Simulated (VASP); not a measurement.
Calculation: PBEsol GGA, VASP's PBE PAW potentials (set 64) (plane waves; VASP 6.6.1).

Gaps are without spin-orbit coupling.

The volume per atom comes out as 7.88 Å³/atom and the band gap (over mesh and band path) comes out as 2.73 eV. The smallest direct gap (over mesh and band path) is 2.73 eV.

### Question
Which relaxed crystal gives these values?
(A) BaO, Fm-3m (225)
(B) LiH, Fm-3m (225)
(C) BaGaGeH, P3m1 (156)
(D) GeF4, I-43m (217)

### Answer
B, LiH, Fm-3m (225)
